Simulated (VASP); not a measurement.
All values below come from PBE GGA, VASP's PBE PAW potentials (set 64) (plane waves; VASP).

A VASP calculation is set up with these files.

POSCAR:
```
MgS
2.5945030
  0.0000000000   1.0000000000   1.0000000000
  1.0000000000   0.0000000000   1.0000000000
  1.0000000000   1.0000000000   0.0000000000
Mg S
1 1
Cartesian
  0.0000000000   0.0000000000   0.0000000000
  1.0000000000   1.0000000000   1.0000000000
```

INCAR:
```
ALGO = Normal
EDIFF = 1E-6
ENCUT = 300
GGA = PE
ISIF = 2
ISMEAR = 0
LASPH = T
LCHARG = F
LREAL = F
LWAVE = F
NELM = 100
PREC = Accurate
SIGMA = 0.05
SYSTEM = MgS
```

**KPOINTS**
```
Automatic mesh
0
Gamma
12 12 12
0 0 0
```

POTCAR, in this order: Mg S (PBE.64 set). Program: vasp_std.

Gaps are read on the run's mesh, which can miss a band edge.

Question: Predict the energy per atom (σ→0), pressure, band gap (on the k-mesh).

Answer: 
```json
{
  "energy per atom (σ→0)": "-4.249 eV/atom",
  "band gap (on the k-mesh)": "2.80 eV",
  "pressure": "1.37 GPa"
}
```

OSZICAR:
```
...
DAV:   6    -0.853772645237E+01    0.36045E+00   -0.92525E-01  1216   0.478E+00    0.354E+00
DAV:   7    -0.849748082404E+01    0.40246E-01   -0.23723E-01  1456   0.259E+00    0.232E+00
DAV:   8    -0.849766339962E+01   -0.18258E-03   -0.12793E-02  1384   0.941E-01    0.862E-01
DAV:   9    -0.849751046483E+01    0.15293E-03   -0.48613E-04  1432   0.176E-01    0.264E-01
DAV:  10    -0.849755035392E+01   -0.39889E-04   -0.13258E-04  1568   0.761E-02    0.134E-02
DAV:  11    -0.849754817227E+01    0.21817E-05   -0.18717E-05  1376   0.224E-02    0.106E-02
DAV:  12    -0.849754811779E+01    0.54474E-07   -0.37328E-07   752   0.524E-03
   1 F= -.84975481E+01 E0= -.84975481E+01  d E =-.163040E-16
```

The structure comes from a computed database's MgS entry; how it stands against other phases isn't given here. The cell was not relaxed at this level. The run is one of a series of settings (KPOINTS 12×12×12 Γ-centred mesh against the base run), some of them coarse on purpose.
